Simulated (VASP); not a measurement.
# YSb (zincblende type (invented)) in VASP: notebook

Runs on YSb (zincblende type (invented)). Level: PBE. Tasks: single point.

Everything below comes from runs of VASP 6.6.1. Logs are shortened: lines on timing, memory, paths and dates and some standing lists are left out, and cuts for length are marked.

**1. The cell of the first run**

Symmetry: I-4m2, No. 119, tetragonal system. The conventional cell has a = 4.914 Å, b = 4.914 Å, c = 6.915 Å, α = 90.00°, β = 90.00°, γ = 90.00°. Within 4.0 Å of Y (site symmetry -4m2) lie 4 Sb at 3.00 Å. Sb (site symmetry -4m2) has 4 Y at 3.00 Å within 4.0 Å.

**2. Single point, PBE (strain zz of -0.005)**

File INCAR:

```
PREC = Accurate
ENCUT = 520
EDIFF = 1E-6
ISMEAR = 0
SIGMA = 0.01
LREAL = F
LASPH = T
NELM = 60
ALGO = Normal
ISIF = 2
LWAVE = F
LCHARG = T
GGA = PE
LELF = T
LVHAR = T
NBANDS = 15
```

File KPOINTS:

```
Automatic mesh
0
Gamma
  6 6 6
```

File POSCAR:

```
YSb
1.0
    0.0000000000      3.4747656820      3.4573918536
    3.4747656820      0.0000000000      3.4573918536
    3.4747656820      3.4747656820      0.0000000000
Y Sb
1 1
Direct
    0.0000000000      0.0000000000      0.0000000000
    0.2500000000      0.2500000000      0.2500000000
```

Potentials or basis: VASP PAW PBE potentials, release 64 (Y_sv, Sb).

On the command line:

```
cat potpaw_PBE.64/Y_sv/POTCAR potpaw_PBE.64/Sb/POTCAR > POTCAR
mpirun -np 1 vasp_std > vasp.out
```

OUTCAR:

```text
PREC = Accurate
   ENCUT = 520
   EDIFF = 1E-6
   ISMEAR = 0
   LREAL = F
   LASPH = T
   NELM = 60
   ISIF = 2
   GGA = PE

 ion  position               nearest neighbor table
   1  0.000  0.000  0.000-   2 3.00   2 3.00   2 3.00   2 3.00
   2  0.250  0.250  0.250-   1 3.00   1 3.00   1 3.00   1 3.00

  LATTYP: Found a body centered tetragonal cell.
 ALAT       =     4.9140607536
 C/A-ratio  =     1.4071424946

  Lattice vectors:

 A1 = (   0.0000000000,  -3.4747656820,  -3.4573918536)
 A2 = (   0.0000000000,   3.4747656820,  -3.4573918536)
 A3 = (   3.4747656820,   0.0000000000,   3.4573918536)

Analysis of symmetry for initial positions (statically):
=====================================================================
 Subroutine PRICEL returns:
 Original cell was already a primitive cell.

 Routine SETGRP: Setting up the symmetry group for a
 body centered tetragonal supercell.

 Subroutine GETGRP returns: Found  8 space group operations
 (whereof  8 operations were pure point group operations)
 out of a pool of 16 trial point group operations.

The static configuration has the point symmetry D_2d.

Analysis of symmetry for dynamics (positions and initial velocities):
=====================================================================
 Subroutine PRICEL returns:
 Original cell was already a primitive cell.

 Routine SETGRP: Setting up the symmetry group for a
 body centered tetragonal supercell.

 Subroutine GETGRP returns: Found  8 space group operations
 (whereof  8 operations were pure point group operations)
 out of a pool of 16 trial point group operations.

The dynamic configuration has the point symmetry D_2d.

 Subroutine INISYM returns: Found  8 space group operations
 (whereof  8 operations are pure point group operations),
 and found     1 'primitive' translations

----------------------------------------------------------------------------------------

                                     Primitive cell

  volume of cell :      83.4891

  direct lattice vectors                    reciprocal lattice vectors
     0.000000000  3.474765682  3.457391854    -0.143894595  0.143894595  0.144617683
     3.474765682  0.000000000  3.457391854     0.143894595 -0.143894595  0.144617683
     3.474765682  3.474765682  0.000000000     0.143894595  0.143894595 -0.144617683

  length of vectors
     4.901790997  4.901790997  4.914060754     0.249650923  0.249650923  0.249650923

  position of ions in fractional coordinates (direct lattice)
     0.000000000  0.000000000  0.000000000
     0.250000000  0.250000000  0.250000000

  ion indices of the primitive-cell ions
   primitive index   ion index
                 1           1
                 2           2

----------------------------------------------------------------------------------------

 KPOINTS: Automatic mesh

Automatic generation of k-mesh.
 Grid dimensions read from file:
 generate k-points for:    6    6    6

 Generating k-lattice:

  Cartesian coordinates                     Fractional coordinates (reciprocal lattice)
    -0.023982432  0.023982432  0.024102947     0.166666667  0.000000000  0.000000000
     0.023982432 -0.023982432  0.024102947     0.000000000  0.166666667  0.000000000
     0.023982432  0.023982432 -0.024102947     0.000000000  0.000000000  0.166666667

  Length of vectors
     0.041608487  0.041608487  0.041608487

  Shift w.r.t. Gamma in fractional coordinates (k-lattice)
     0.000000000  0.000000000  0.000000000

 Subroutine IBZKPT returns following result:
 ===========================================

 Found     30 irreducible k-points:

 Following reciprocal coordinates:
            Coordinates               Weight
  0.000000  0.000000  0.000000      1.000000
  0.166667 -0.000000  0.000000      8.000000
  0.333333  0.000000  0.000000      8.000000
  0.500000 -0.000000  0.000000      4.000000
  0.166667  0.166667  0.000000      2.000000
  0.333333  0.166667  0.000000      8.000000
[... 16 lines left out ...]
  0.333333  0.000000  0.333333      4.000000
  0.500000 -0.000000  0.333333     16.000000
 [... further k-points ...]
   k-points           NKPTS =     30   k-points in BZ     NKDIM =     30   number of bands    NBANDS=     15
   number of dos      NEDOS =    301   number of ions     NIONS =      2
   total plane-waves  NPLWV =  51840
   dimension x,y,z NGX =    36 NGY =   36 NGZ =   40
   dimension x,y,z NGXF=    72 NGYF=   72 NGZF=   80
   ions per type =               1   1
   NGX,Y,Z   is equivalent  to a cutoff of  12.21, 12.21, 13.53 a.u.
   NGXF,Y,Z  is equivalent  to a cutoff of  24.42, 24.42, 27.06 a.u.
 SYSTEM =  unknown system
   PREC   = accura    normal or accurate (medium, high low for compatibility)
   ISTART =      0    job   : 0-new  1-cont  2-samecut
   ICHARG =      2    charge: 1-file 2-atom 10-const
   ISPIN  =      1    spin polarized calculation?
   LNONCOLLINEAR =      F non collinear calculations
   LSORBIT =      F    spin-orbit coupling
   LASPH  =      T    aspherical Exc in radial PAW
   ENCUT  =  520.0 eV  38.22 Ry    6.18 a.u.   9.11  9.11  9.14*2*pi/ulx,y,z
   NELM   =     60;   NELMIN=  2; NELMDL= -5     # of ELM steps
   EDIFF  = 0.1E-05   stopping-criterion for ELM
   LREAL  =      F    real-space projection
   EDIFFG = 0.1E-04   stopping-criterion for IOM
   NSW    =      0    number of steps for IOM
   IBRION =     -1    ionic relax: 0-MD 1-quasi-New 2-CG
   NFREE  =      0    steps in history (QN), initial steepest desc. (CG)
   ISIF   =      2    stress and relaxation
   ISYM   =      2    0-nonsym 1-usesym 2-fastsym
   POTIM  = 0.5000    time-step for ionic-motion
   TEBEG  =    0.0;   TEEND  =   0.0 temperature during run
   PSTRESS=    0.0 pullay stress
   NELECT =      16.0000    total number of electrons
   NUPDOWN=      -1.0000    fix difference up-down
   EMIN   =  10.00;   EMAX   =-10.00  energy-range for DOS
   EFERMI =   0.00;   METHOD = LEGACY
   ISMEAR =     0;   SIGMA  =   0.01  broadening in eV -4-tet -1-fermi 0-gaus
   EFERMI_NEDOS =   21; number of points for ismear=-14 and -15
   IALGO  =     38    algorithm
   IMIX   =      4    mixing-type and parameters
     AMIX     =   0.40;   BMIX     =  1.00
     AMIX_MAG =   1.60;   BMIX_MAG =  1.00
  volume/ion in A,a.u.               =      41.74       281.71
  Fermi-wavevector in a.u.,A,eV,Ry     =   0.943854  1.783626 12.120898  0.890861
  Thomas-Fermi vector in A             =   2.071602
   LORBIT       =      0    0 simple, 1 ext, 2 COOP (PROOUT), +10 PAW based schemes
   GGA     = PE    functional components
   LHFCALC =     F    Hartree Fock is set to
   AEXX    =    0.0000 exact exchange contribution
   IVDW    =     0    specifies the selected vdW correction
   LEPSILON=     F    determine dielectric tensor
   LRPA    =     F    only Hartree local field effects (RPA)
 non-spin polarized calculation
 Gauss-broadening in eV      SIGMA  =   0.01
  energy-cutoff  :      520.00
  volume of cell :       83.49
 maximum number of plane-waves:      2272
   NGX = 19   NGY = 19   NGZ = 19

 number of electron      16.0000000 magnetization

 Free energy of the ion-electron system (eV)
  ---------------------------------------------------
  ext. energy  EPLUGINS =         0.00000000
  ---------------------------------------------------
  free energy    TOTEN  =       -11.82957567 eV

  energy without entropy =      -11.82957567  energy(sigma->0) =      -11.82957567

 E-fermi :   1.7604     XC(G=0):  -7.9956

 val. band max:        1.6906997592   @ k =   0.5000   0.0000   0.5000
 cond. band min:       3.1248174094   @ k =   0.5000   0.0000   0.5000
 fundamental gap:      1.4341176502
 Fermi energy:         1.7603964586

 k-point     1 :       0.0000    0.0000    0.0000
  band No.  band energies     occupation
      1     -40.7161      2.00000
      2     -20.6769      2.00000
      3     -20.6749      2.00000
      4     -20.6749      2.00000
      5      -6.2223      2.00000
      6       1.1546      2.00000
      7       1.1546      2.00000
      8       1.1621      2.00000
      9       4.4166      0.00000
     10       4.4372      0.00000
     11       4.5017      0.00000
     12       7.8228      0.00000
     13       7.8228      0.00000
     14       7.8507      0.00000
     15       8.8229      0.00000

 k-point     2 :       0.1667   -0.0000    0.0000
  band No.  band energies     occupation
      1     -40.7158      2.00000
      2     -20.6838      2.00000
      3     -20.6772      2.00000
      4     -20.6761      2.00000
      5      -6.0950      2.00000
      6       0.7414      2.00000
      7       1.2217      2.00000
      8       1.2295      2.00000
      9       4.3314      0.00000
     10       4.3490      0.00000
     11       5.2546      0.00000
     12       6.7483      0.00000
     13       7.6134      0.00000
     14       7.6240      0.00000
     15       8.4082      0.00000

 k-point     3 :       0.3333    0.0000    0.0000
  band No.  band energies     occupation
      1     -40.7152      2.00000
      2     -20.6998      2.00000
      3     -20.6796      2.00000
      4     -20.6785      2.00000
      5      -5.8233      2.00000
      6       0.1942      2.00000
      7       1.3334      2.00000
      8       1.3477      2.00000
      9       4.4056      0.00000
     10       4.4114      0.00000
     11       5.0957      0.00000
     12       6.2691      0.00000
     13       6.6879      0.00000
     14       6.6973      0.00000
     15       8.7615      0.00000
[... 343 lines left out ...]
 k-point    23 :       0.3333    0.0000    0.3333
  band No.  band energies     occupation
      1     -40.7149      2.00000
      2     -20.6998      2.00000
      3     -20.6853      2.00000
      4     -20.6831      2.00000
      5      -5.6886      2.00000
      6       0.0301      2.00000
      7       1.5044      2.00000
      8       1.5161      2.00000
      9       3.3364      0.00000
     10       4.8550      0.00000
     11       5.2449      0.00000
     12       5.7507      0.00000
     13       5.7760      0.00000
     14       7.4593      0.00000
     15       8.8849      0.00000

 k-point    24 :       0.5000   -0.0000    0.3333
  band No.  band energies     occupation
      1     -40.7146      2.00000
      2     -20.7050      2.00000
      3     -20.6886      2.00000
      4     -20.6850      2.00000
      5      -5.5420      2.00000
      6       0.0213      2.00000
      7       1.3130      2.00000
      8       1.6040      2.00000
      9       3.3149      0.00000
     10       4.4499      0.00000
     11       4.8122      0.00000
     12       5.5533      0.00000
     13       5.7175      0.00000
     14       8.2957      0.00000
     15       9.1781      0.00000

 [... further k-points ...]
[... 5 lines left out ...]
  --------------------------------------------------------------------------------------
  -------------------------------------------------------------------------------------
  Total        0.1204226      0.1204226      0.1289041      0.0000000     -0.0000000      0.0000000
  in kB        2.3109407      2.3109407      2.4737028      0.0000000     -0.0000000      0.0000000
  external PRESSURE =       2.3651948 kB  Pullay stress =       0.0000000 kB

 VOLUME and BASIS-vectors are now :
 -----------------------------------------------------------------------------
  energy-cutoff  :      520.00
  volume of cell :       83.49
      direct lattice vectors                 reciprocal lattice vectors
     0.000000000  3.474765682  3.457391854    -0.143894595  0.143894595  0.144617683
     3.474765682  0.000000000  3.457391854     0.143894595 -0.143894595  0.144617683
     3.474765682  3.474765682  0.000000000     0.143894595  0.143894595 -0.144617683

 POSITION                                       TOTAL-FORCE (eV/Angst)
 -----------------------------------------------------------------------------------
      0.00000      0.00000      0.00000        -0.000000     -0.000000      0.000000
      1.73738      1.73738      1.72870         0.000000      0.000000     -0.000000
 -----------------------------------------------------------------------------------
    total drift:                                0.000000      0.000000     -0.000000

  FREE ENERGIE OF THE ION-ELECTRON SYSTEM (eV)
  ---------------------------------------------------
  free  energy   TOTEN  =       -11.8295756670 eV

  energy  without entropy=      -11.8295756670  energy(sigma->0) =      -11.82957567
```

Run time: 18 s. Hardware: 1 thread of Intel Xeon 6975P-C (Granite Rapids), shared host; peak memory 0.25 GiB.

What came out:

```
Free energy            : -11.8296 eV
Pressure               : 0.2 GPa
Band gap on the k mesh : 1.43 eV, direct
```

Levels at points of the mesh, in eV from the valence-band top:
```csv
k point,band 5,band 6,band 7,band 8,band 9,band 10,band 11,band 12
"(0.00, 0.00, 0.00)",-7.91,-0.54,-0.54,-0.53,2.73,2.75,2.81,6.13
"(0.50, 0.00, 0.00)",-7.37,-1.69,-0.32,-0.30,2.77,2.97,2.98,4.33
"(0.50, 0.50, 0.00)",-7.18,-1.85,-0.02,-0.02,1.44,2.63,3.33,3.50
"(0.50, 0.00, 0.50)",-7.18,-1.86,-0.01,0.00,1.43,2.63,3.33,3.50
```

Caveat: the cell differs from its parent crystal (strain zz of -0.005); spin-orbit coupling is left out, which moves the levels of the heavy elements.

**3. Single point, PBE (strain zz of +0.005)**

File INCAR:

```
SYSTEM = YSb
PREC = Accurate
ENCUT = 520
EDIFF = 1E-6
ISMEAR = 0
SIGMA = 0.01
LREAL = .False.
LASPH = .True.
NELM = 60
ALGO = Normal
ISIF = 2
LWAVE = .False.
LCHARG = .True.
GGA = PE
LELF = .True.
LVHAR = .True.
NBANDS = 15
```

File KPOINTS:

```
regular mesh
0
Gamma
  6 6 6
  0 0 0
```

File POSCAR:

```
YSb
1.0
    0.0000000000      3.4747656820      3.4921395104
    3.4747656820      0.0000000000      3.4921395104
    3.4747656820      3.4747656820      0.0000000000
Y Sb
1 1
Direct
    0.0000000000      0.0000000000      0.0000000000
    0.2500000000      0.2500000000      0.2500000000
```

Potentials or basis: VASP PAW PBE potentials, release 64 (Y_sv, Sb).

On the command line:

```
cat potpaw_PBE.64/Y_sv/POTCAR potpaw_PBE.64/Sb/POTCAR > POTCAR
mpirun -np 1 vasp_std > vasp.out
```

Wall time 24 s (1 thread of Intel Xeon 6975P-C (Granite Rapids), shared host); peak memory 0.27 GiB.

The run converged. Its results:

```yaml
Free_energy: -11.8299 eV
Pressure: -0.1 GPa
Band_gap_on_the_k_mesh: 1.44 eV, direct
```

Levels at points of the mesh, in eV from the valence-band top:
```tsv
k point	band 5	band 6	band 7	band 8	band 9	band 10	band 11	band 12
(0.00, 0.00, 0.00)	-7.89	-0.53	-0.52	-0.52	2.71	2.74	2.78	6.08
(0.50, 0.00, 0.00)	-7.36	-1.68	-0.31	-0.29	2.75	2.95	2.96	4.30
(0.50, 0.50, 0.00)	-7.18	-1.84	0.00	0.00	1.44	2.61	3.31	3.47
(0.50, 0.00, 0.50)	-7.17	-1.83	-0.02	-0.01	1.45	2.61	3.31	3.47
```

Caveat: the cell differs from its parent crystal (strain zz of +0.005); spin-orbit coupling is left out, which moves the levels of the heavy elements. A k mesh can miss the band edges.

**4. Single point, PBE (strain trig of +0.005, then relaxed in part)**

File INCAR:

```
SYSTEM = YSb
PREC = Accurate
ENCUT = 520
EDIFF = 1E-7
ISMEAR = 0
SIGMA = 0.01
LREAL = .FALSE.
LASPH = .TRUE.
NELM = 100
ALGO = Normal
ISIF = 2
LWAVE = .FALSE.
LCHARG = .FALSE.
GGA = PE
NBANDS = 15
```

File KPOINTS:

```
regular mesh
0
G
  6 6 6
  0 0 0
```

File POSCAR:

```
YSb
1.0
    0.0347476568      3.4921395104      3.4921395104
    3.4921395104      0.0347476568      3.4921395104
    3.4921395104      3.4921395104      0.0347476568
Y Sb
1 1
Direct
    0.0010913187      0.0010913187      0.0010913187
    0.2489086813      0.2489086813      0.2489086813
```

On the command line:

```
cat potpaw_PBE.64/Y_sv/POTCAR potpaw_PBE.64/Sb/POTCAR > POTCAR
mpirun -np 1 vasp_std > vasp.out
```

Run time: 28 s. Hardware: 1 thread of Intel Xeon 6975P-C (Granite Rapids), shared host; peak memory 0.27 GiB.

Results (log left out):

| Item | Value |
| --- | --- |
| Free energy | -11.8296 eV |
| Pressure | 0.1 GPa |
| Band gap on the k mesh | 1.42 eV, direct |

Stress tensor (GPa, compression positive):
```
 0.06 -0.06 -0.06
-0.06  0.06 -0.06
-0.06 -0.06  0.06
```

Levels at points of the mesh, in eV from the valence-band top:
```
           k point  band 6  band 7  band 8  band 9  band 10  band 11
(0.00, 0.00, 0.00)   -0.59   -0.52   -0.52    2.71     2.71     2.77
(0.50, 0.00, 0.00)   -1.69   -0.34   -0.32    2.74     2.92     2.99
(0.50, 0.50, 0.00)   -1.86   -0.06    0.00    1.42     2.60     3.30
(0.50, 0.50, 0.50)   -1.74   -0.29   -0.29    2.72     2.94     2.94
```

Caveat: the cell differs from its parent crystal (strain trig of +0.005, then relaxed in part); spin-orbit coupling is left out, which moves the levels of the heavy elements. A k mesh can miss the band edges.

**5. Summary**

```tsv
cell	gap on the mesh (eV)	pressure (GPa)
a = 4.902, b = 4.902, c = 4.914 Å, angles 59.9, 59.9, 60.2°, 2 atoms	1.43	0.2
a = 4.926, b = 4.926, c = 4.914 Å, angles 60.1, 60.1, 59.8°, 2 atoms	1.44	-0.1
a = 4.939 Å, angles 59.3°, 2 atoms	1.42	0.1
```

Alike in all rows: task single point; level PBE; potentials or basis VASP PAW PBE potentials, release 64 (Y_sv, Sb); no spin polarisation; k mesh 6 × 6 × 6; cutoff (eV) 520; smearing gaussian 0.01 eV.

Caveats: spin-orbit coupling is left out, which moves the levels of the heavy elements.

Absolute energies hang on the potentials; compare differences alone.
